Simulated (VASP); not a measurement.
Computed with HSE06 screened hybrid, VASP's PBE PAW potentials (set 64) (plane waves; VASP 6.6.1).

A VASP calculation is set up with these files.

### KPOINTS
```
Automatic mesh
0
Gamma
  1 1 1
```

### POSCAR
```
C35Si36
1
    4.6409808259    -8.0384148410     0.0000000000
    4.6409808259     8.0384148410     0.0000000000
    0.0000000000     0.0000000000    10.1276834097
Si C
36 35
Direct
  0.9990558907   0.0002163884   0.0003581069
  0.9992982084   0.9992666733   0.5014878001
  0.2228814131   0.1125788527   0.7501587299
  0.1096774259   0.2211613480   0.2504158677
  0.9990417636   0.3315902524   0.0003142146
  0.9993399210   0.3324400678   0.5014418894
  0.2228591133   0.4430382282   0.7501655578
  0.1105035453   0.5547705378   0.2520103310
  0.9993426183   0.6660468507   0.0005622873
  0.9971207547   0.6648273459   0.5018947501
  0.2218339273   0.7772865010   0.7504266889
  0.1105459170   0.8884997166   0.2520180907
  0.3332642455   0.0000297821   0.0005376070
  0.3339034591   0.0015537851   0.5018321250
  0.5560971549   0.1123802147   0.7502336290
  0.4444540938   0.2225738466   0.2514567019
  0.3331117060   0.3330012014   0.0009898208
  0.3587225148   0.3456777713   0.4961208351
  0.5553562267   0.4439874634   0.7481591520
  0.4443335013   0.5545973522   0.2514089266
  0.3332210675   0.6661232978   0.0005266715
  0.3337900450   0.6648976998   0.5018404503
  0.5560513331   0.7761941298   0.7502304270
  0.4442777126   0.8885236354   0.2520433004
  0.6676675819   0.0001776960   0.0003380460
  0.6662136194   0.9991515509   0.5014818708
  0.8884873364   0.1104924706   0.7513442604
  0.7778474204   0.2211013025   0.2504558414
  0.6663937903   0.3328897890   0.0010473834
  0.6530829143   0.3454528232   0.4962470200
  0.8865566056   0.4429357960   0.7502125775
  0.7765247017   0.5545188012   0.2514871794
  0.6663657515   0.6662218809   0.0010836889
  0.6527360545   0.6393637923   0.4964266942
  0.8865228873   0.7762304877   0.7502115917
  0.7777735477   0.8890885314   0.2505520996
  0.9997855603   0.9993369458   0.8127593361
  0.9995161606   0.9994369353   0.3136736963
  0.2235852481   0.1131372805   0.5624150004
  0.1093468185   0.2210592792   0.0619997538
  0.9997870947   0.3330434709   0.8127501020
  0.9995511059   0.3327417236   0.3136097287
  0.2235467975   0.4430612854   0.5624129460
  0.1105807115   0.5546666104   0.0623112908
  0.9995359093   0.6661089196   0.8132642941
  0.9993476328   0.6660453412   0.3134839602
  0.2216007916   0.7771259747   0.5612320859
  0.1106179852   0.8886993520   0.0623114380
  0.3330187061   0.9996051314   0.8132552883
  0.3330262749   0.9997312242   0.3134545504
  0.5557202687   0.1128740287   0.5624770056
  0.4438898729   0.2213287683   0.0616851831
  0.3310446049   0.3319131336   0.8163663340
  0.3306525767   0.3317317915   0.3082080185
  0.4438595498   0.5554411708   0.0616685616
  0.3329749068   0.6661405075   0.8132091110
  0.3329402676   0.6660590945   0.3134552364
  0.5555847044   0.7748815536   0.5624852197
  0.4445894565   0.8887404008   0.0623227721
  0.6660584160   0.9992617867   0.8127399758
  0.6662892406   0.9993757649   0.3136573682
  0.8883067158   0.1103210121   0.5623262332
  0.7781950939   0.2209670602   0.0620651702
  0.6673512750   0.3317394415   0.8164829190
  0.6673501021   0.3316037132   0.3082823408
  0.8855734245   0.4429412861   0.5624310784
  0.7780077857   0.5553410792   0.0617284790
  0.6672993840   0.6681739111   0.8165301355
  0.6671774080   0.6680183286   0.3083700798
  0.8855157448   0.7749753083   0.5624917199
  0.7782256340   0.8898945204   0.0621293729
```

INCAR:
```
AEXX  =  0.25
ALGO  =  Normal
EDIFF  =  1E-5
ENCUT  =  400
GGA  =  PE
HFSCREEN  =  0.2
ISIF  =  0
ISMEAR  =  0
ISPIN  =  2
ISYM  =  0
LASPH  =  T
LCHARG  =  F
LHFCALC  =  T
LORBIT  =  10
LREAL  =  Auto
LWAVE  =  F
MAGMOM  =  71*0.0282
NELECT  =  286.0
NELM  =  50
NELMIN  =  4
NUPDOWN  =  2
PREC  =  Normal
PRECFOCK  =  Fast
SIGMA  =  0.05
SYSTEM  =  C35Si36
```

POTCAR, in this order: Si C (PBE.64 set). Program: vasp_gam. Read from the step before: WAVECAR.

Output

### OUTCAR
```
 ion  position               nearest neighbor table
   1  0.999  0.000  0.000-  40 1.88  71 1.88  48 1.90  37 1.90  25 3.08   5 3.08  27 3.08   4 3.09
                            33 3.09  17 3.09  36 3.10  13 3.10   9 3.10   3 3.11  35 3.11  12 3.12
   2  0.999  0.999  0.501-  62 1.89  38 1.90  39 1.91  70 1.91  26 3.09  35 3.09   6 3.09  12 3.09
                             3 3.09  10 3.09  14 3.10  27 3.10  36 3.10   4 3.11
   3  0.223  0.113  0.750-  53 1.89  39 1.90  37 1.90  49 1.90   7 3.07  19 3.08  14 3.08  15 3.09
                             2 3.09  27 3.09  17 3.10  13 3.11  11 3.11   1 3.11  35 3.12
   4  0.110  0.221  0.250-  54 1.87  42 1.89  38 1.89  40 1.91  28 3.08  36 3.08  12 3.09   8 3.09
                             1 3.09   5 3.09  17 3.10  20 3.10  16 3.10   6 3.10   2 3.11
   5  0.999  0.332  0.000-  40 1.88  63 1.88  41 1.90  44 1.90   1 3.08  25 3.08  27 3.08  29 3.09
                             4 3.09  17 3.09  28 3.10   9 3.10  21 3.10  31 3.11   7 3.11   8 3.12
   6  0.999  0.332  0.501-  62 1.89  42 1.90  43 1.91  66 1.91   2 3.09  26 3.09  31 3.09   7 3.09
                             8 3.09  22 3.10  10 3.10  27 3.10  28 3.10   4 3.10
   7  0.223  0.443  0.750-  53 1.89  43 1.90  41 1.90  56 1.90   3 3.07  19 3.08  22 3.08  23 3.09
                             6 3.09  27 3.10  17 3.10  21 3.11  11 3.11   5 3.11  31 3.12
   8  0.111  0.555  0.252-  42 1.89  57 1.89  46 1.89  44 1.92  28 3.09   4 3.09   6 3.09  12 3.10
                            24 3.10  32 3.10  20 3.10  22 3.10  10 3.10   9 3.11  21 3.11   5 3.12
   9  0.999  0.666  0.001-  67 1.88  44 1.90  48 1.90  45 1.90  29 3.09  33 3.09  21 3.10  13 3.10
                            11 3.10   5 3.10   1 3.10  35 3.11  31 3.11  32 3.11   8 3.11  12 3.11
  10  0.997  0.665  0.502-  70 1.89  66 1.89  47 1.90  46 1.91  31 3.08  35 3.08  34 3.09  30 3.09
                             2 3.09  32 3.09   6 3.10  11 3.10   8 3.10  12 3.10  22 3.12  14 3.13
  11  0.222  0.777  0.750-  56 1.90  45 1.90  49 1.90  47 1.92  14 3.10  22 3.10  10 3.10  21 3.10
                             9 3.10  13 3.10  15 3.11   7 3.11  23 3.11   3 3.11  35 3.11  31 3.11
  12  0.111  0.888  0.252-  38 1.89  46 1.89  50 1.89  48 1.92  36 3.09   4 3.09   2 3.09   8 3.10
                            24 3.10  16 3.10  32 3.10  14 3.10  10 3.10   9 3.11  13 3.11   1 3.12
  13  0.333  0.000  0.001-  52 1.88  59 1.90  48 1.90  49 1.90  29 3.09  17 3.09  21 3.10   9 3.10
                            11 3.10   1 3.10  25 3.10  15 3.10   3 3.11  16 3.11  24 3.11  12 3.11
  14  0.334  0.002  0.502-  51 1.89  39 1.89  47 1.90  50 1.91   3 3.08  30 3.08  15 3.09  18 3.09
                             2 3.10  26 3.10  16 3.10  11 3.10  12 3.10  24 3.10  22 3.12  10 3.13
  15  0.556  0.112  0.750-  64 1.89  51 1.90  60 1.90  49 1.90  31 3.07  19 3.08  14 3.09  26 3.09
                             3 3.09  27 3.09  29 3.10  13 3.10  11 3.11  25 3.11  23 3.12
  16  0.444  0.223  0.251-  65 1.88  54 1.88  50 1.90  52 1.92  18 3.00  30 3.00  32 3.08  20 3.08
                            14 3.10  24 3.10  12 3.10  17 3.10  29 3.10   4 3.10  28 3.10  13 3.11
  17  0.333  0.333  0.001-  53 1.87  55 1.89  52 1.89  40 1.90  13 3.09  21 3.09  33 3.09  29 3.09
                             5 3.09   1 3.09   7 3.10   3 3.10  20 3.10   4 3.10  16 3.10  19 3.12
  18  0.359  0.346  0.496-  54 1.92  39 1.99  43 1.99  34 2.73  30 2.73  16 3.00  20 3.00  19 3.00
                            22 3.09  14 3.09
  19  0.555  0.444  0.748-  68 1.93  64 1.93  53 1.93  34 2.99  30 3.00  18 3.00  35 3.08  31 3.08
                            23 3.08   3 3.08  15 3.08   7 3.08  29 3.12  17 3.12  33 3.12
  20  0.444  0.555  0.251-  54 1.88  69 1.88  57 1.90  55 1.92  18 3.00  34 3.00  16 3.08  32 3.08
                            22 3.10  17 3.10   8 3.10  24 3.10  36 3.10  33 3.10   4 3.10  21 3.11
  21  0.333  0.666  0.001-  55 1.88  59 1.90  44 1.90  56 1.90  17 3.09  33 3.09   9 3.10  13 3.10
                            11 3.10  25 3.10   5 3.10  23 3.10   7 3.11  20 3.11  24 3.11   8 3.11
  22  0.334  0.665  0.502-  58 1.89  43 1.89  47 1.90  57 1.91   7 3.08  23 3.09  18 3.09  34 3.09
                            26 3.09   6 3.10  20 3.10  11 3.10   8 3.10  24 3.10  14 3.12  10 3.12
  23  0.556  0.776  0.750-  68 1.89  58 1.90  60 1.90  56 1.90  35 3.07  19 3.08  22 3.09  26 3.09
                             7 3.09  27 3.09  33 3.10  21 3.10  11 3.11  25 3.11  15 3.12
  24  0.444  0.889  0.252-  61 1.89  50 1.89  57 1.89  59 1.92  28 3.09  26 3.09  36 3.09  12 3.10
                             8 3.10  20 3.10  16 3.10  14 3.10  22 3.10  21 3.11  13 3.11  25 3.12
  25  0.668  0.000  0.000-  63 1.88  71 1.88  59 1.90  60 1.90   1 3.08   5 3.08  27 3.08  28 3.09
                            33 3.09  29 3.09  36 3.10  21 3.10  13 3.10  15 3.11  23 3.11  24 3.12
  26  0.666  0.999  0.501-  62 1.89  61 1.90  51 1.91  58 1.91   2 3.09  23 3.09  24 3.09   6 3.09
                            15 3.09  22 3.09  14 3.10  27 3.10  36 3.10  28 3.11
  27  0.888  0.110  0.751-  60 1.89  37 1.89  41 1.89  62 1.91  25 3.08   1 3.08   5 3.08  35 3.09
                            15 3.09   3 3.09  23 3.09  31 3.09   7 3.10   6 3.10   2 3.10  26 3.10
  28  0.778  0.221  0.250-  65 1.87  42 1.89  61 1.89  63 1.91   4 3.08  36 3.08  24 3.09   8 3.09
                            25 3.09   5 3.10  29 3.10  32 3.10  16 3.10   6 3.10  26 3.11
  29  0.666  0.333  0.001-  64 1.87  67 1.89  52 1.89  63 1.90  13 3.09   9 3.09   5 3.09  17 3.09
                            33 3.09  25 3.09  31 3.10  15 3.10  28 3.10  32 3.10  16 3.10  19 3.12
  30  0.653  0.345  0.496-  65 1.92  66 1.99  51 1.99  34 2.73  18 2.73  16 3.00  19 3.00  32 3.00
                            14 3.08  10 3.09
  31  0.887  0.443  0.750-  64 1.89  66 1.90  41 1.90  45 1.90  15 3.07  19 3.08  10 3.08   6 3.09
                            35 3.09  27 3.09  29 3.10   9 3.11   5 3.11  11 3.11   7 3.12
  32  0.777  0.555  0.251-  69 1.88  65 1.88  46 1.90  67 1.92  34 3.00  30 3.00  16 3.08  20 3.08
                            10 3.09   8 3.10  29 3.10  36 3.10  12 3.10  33 3.10  28 3.10   9 3.11
  33  0.666  0.666  0.001-  68 1.87  55 1.89  67 1.89  71 1.90   9 3.09  21 3.09  17 3.09  25 3.09
                             1 3.09  29 3.09  35 3.10  23 3.10  36 3.10  32 3.10  20 3.10  19 3.12
  34  0.653  0.639  0.496-  69 1.92  58 1.99  70 2.00  18 2.73  30 2.73  19 2.99  20 3.00  32 3.00
                            10 3.09  22 3.09
  35  0.887  0.776  0.750-  68 1.89  70 1.90  37 1.90  45 1.90  23 3.07  19 3.08  10 3.08   2 3.09
                            27 3.09  31 3.09  33 3.10   9 3.11  11 3.11   1 3.11   3 3.12
  36  0.778  0.889  0.251-  69 1.87  38 1.89  61 1.89  71 1.91  28 3.08   4 3.08  12 3.09  24 3.09
                            25 3.10   1 3.10  33 3.10  32 3.10  20 3.10   2 3.10  26 3.10
  37  1.000  0.999  0.813-  27 1.89   1 1.90  35 1.90   3 1.90
  38  1.000  0.999  0.314-  12 1.89  36 1.89   4 1.89   2 1.90
...
```

OSZICAR:
```
       N       E                     dE             d eps       ncg     rms          rms(c)
DAV:   1    -0.585684283148E+03   -0.58568E+03   -0.11175E+01   720   0.784E+00    0.155E+01
DAV:   2    -0.585767350227E+03   -0.83067E-01   -0.31039E-01   783   0.120E+00    0.112E+01
DAV:   3    -0.585749079640E+03    0.18271E-01   -0.17217E-02   864   0.308E-01    0.662E+00
DAV:   4    -0.585742400944E+03    0.66787E-02   -0.55146E-03   810   0.163E-01    0.381E+00
DAV:   5    -0.585740344394E+03    0.20566E-02   -0.12499E-03   792   0.750E-02    0.218E+00
DAV:   6    -0.585739639660E+03    0.70473E-03   -0.26862E-04   792   0.366E-02    0.125E+00
DAV:   7    -0.585739409594E+03    0.23007E-03   -0.95692E-05   792   0.228E-02    0.714E-01
DAV:   8    -0.585739337281E+03    0.72314E-04   -0.26262E-05   504   0.132E-02    0.414E-01
DAV:   9    -0.585739316004E+03    0.21277E-04   -0.12556E-05   459   0.101E-02    0.234E-01
DAV:  10    -0.585739310985E+03    0.50187E-05   -0.41746E-06   432   0.582E-03
   1 F= -.58573931E+03 E0= -.58573931E+03  d E =-.510362E-14  mag=     2.0000
```

**OUTCAR**
```
------------------------ aborting loop because EDIFF is reached ----------------------------------------
  volume of cell :      755.65
      direct lattice vectors                 reciprocal lattice vectors
     4.640980826 -8.038414841  0.000000000     0.107735847 -0.062201318  0.000000000
     4.640980826  8.038414841  0.000000000     0.107735847  0.062201318  0.000000000
     0.000000000  0.000000000 10.127683410     0.000000000  0.000000000  0.098739263
  FREE ENERGIE OF THE ION-ELECTRON SYSTEM (eV)
  ---------------------------------------------------
  free  energy   TOTEN  =      -585.7393109851 eV

  energy  without entropy=     -585.7393109851  energy(sigma->0) =     -585.73931099

  exchange ACFDT corr.  =         0.00000000  see jH, gK, PRB 81, 115126

 total charge

# of ion       s       p       d       tot
------------------------------------------
    1        0.708   0.990   0.000   1.698
    2        0.709   0.974   0.000   1.684
    3        0.710   0.983   0.000   1.693
    4        0.711   0.991   0.000   1.702
    5        0.708   0.990   0.000   1.698
    6        0.709   0.974   0.000   1.684
    7        0.710   0.983   0.000   1.694
    8        0.710   0.983   0.000   1.693
    9        0.707   0.989   0.000   1.696
   10        0.710   0.985   0.000   1.695
   11        0.710   0.982   0.000   1.692
   12        0.710   0.983   0.000   1.693
   13        0.707   0.989   0.000   1.696
   14        0.710   0.985   0.000   1.695
   15        0.710   0.983   0.000   1.694
   16        0.708   0.984   0.000   1.692
   17        0.711   0.992   0.000   1.703
   18        0.713   0.876   0.000   1.589
   19        0.738   0.953   0.000   1.691
   20        0.708   0.984   0.000   1.692
   21        0.707   0.989   0.000   1.696
   22        0.710   0.985   0.000   1.695
   23        0.710   0.984   0.000   1.694
   24        0.710   0.983   0.000   1.693
   25        0.708   0.990   0.000   1.698
   26        0.709   0.975   0.000   1.684
   27        0.712   0.985   0.000   1.696
   28        0.711   0.991   0.000   1.702
   29        0.711   0.992   0.000   1.703
   30        0.713   0.875   0.000   1.588
   31        0.710   0.983   0.000   1.693
   32        0.708   0.984   0.000   1.692
   33        0.711   0.992   0.000   1.703
   34        0.713   0.874   0.000   1.587
   35        0.710   0.983   0.000   1.694
   36        0.711   0.991   0.000   1.702
   37        0.827   1.726   0.000   2.553
   38        0.829   1.730   0.000   2.558
   39        0.831   1.686   0.000   2.516
   40        0.830   1.731   0.000   2.561
   41        0.827   1.726   0.000   2.553
   42        0.829   1.730   0.000   2.558
   43        0.831   1.686   0.000   2.517
   44        0.827   1.722   0.000   2.549
   45        0.827   1.725   0.000   2.552
   46        0.827   1.727   0.000   2.554
   47        0.827   1.719   0.000   2.546
   48        0.827   1.722   0.000   2.549
   49        0.827   1.726   0.000   2.552
   50        0.827   1.727   0.000   2.554
   51        0.831   1.686   0.000   2.517
   52        0.830   1.730   0.000   2.559
   53        0.831   1.723   0.000   2.554
   54        0.837   1.730   0.000   2.567
   55        0.830   1.730   0.000   2.559
   56        0.827   1.726   0.000   2.552
   57        0.827   1.727   0.000   2.554
   58        0.831   1.686   0.000   2.516
   59        0.827   1.722   0.000   2.549
   60        0.827   1.726   0.000   2.554
   61        0.829   1.730   0.000   2.558
   62        0.829   1.732   0.000   2.560
   63        0.830   1.731   0.000   2.561
   64        0.831   1.724   0.000   2.554
   65        0.837   1.730   0.000   2.566
   66        0.831   1.686   0.000   2.517
   67        0.830   1.730   0.000   2.559
   68        0.831   1.724   0.000   2.555
   69        0.837   1.729   0.000   2.566
   70        0.831   1.686   0.000   2.516
   71        0.830   1.731   0.000   2.561
--------------------------------------------------
tot         54.613  95.309   0.000 149.922

 magnetization (x)

# of ion       s       p       d       tot
------------------------------------------
    1        0.000  -0.000   0.000   0.000
    2       -0.001   0.006   0.000   0.005
    3       -0.000  -0.000   0.000  -0.001
    4        0.002   0.005   0.000   0.007
    5        0.000  -0.000   0.000   0.000
    6       -0.001   0.006   0.000   0.005
    7       -0.000  -0.000   0.000  -0.001
    8        0.000   0.000   0.000   0.001
    9       -0.000  -0.000   0.000  -0.000
   10        0.001  -0.001   0.000  -0.000
   11       -0.000  -0.000   0.000  -0.000
   12        0.000   0.000   0.000   0.001
   13       -0.000  -0.000   0.000  -0.000
   14        0.001  -0.001   0.000  -0.000
...
```
(Selected blocks of OUTCAR.)

The cell is charged, with a uniform compensating background. The supercell is sampled at Γ alone, which is coarse: total energies, pressure and levels can be off, energies of defects by several tenths of an eV.

The cell is a supercell with a defect, built from SiC (4h): vac_C (a carbon vacancy), charge -2. NUPDOWN holds it in a triplet (2 μB), which needn't be the ground state: the singlet has to be run separately and compared. The cell's shape comes from a PBE relaxation.
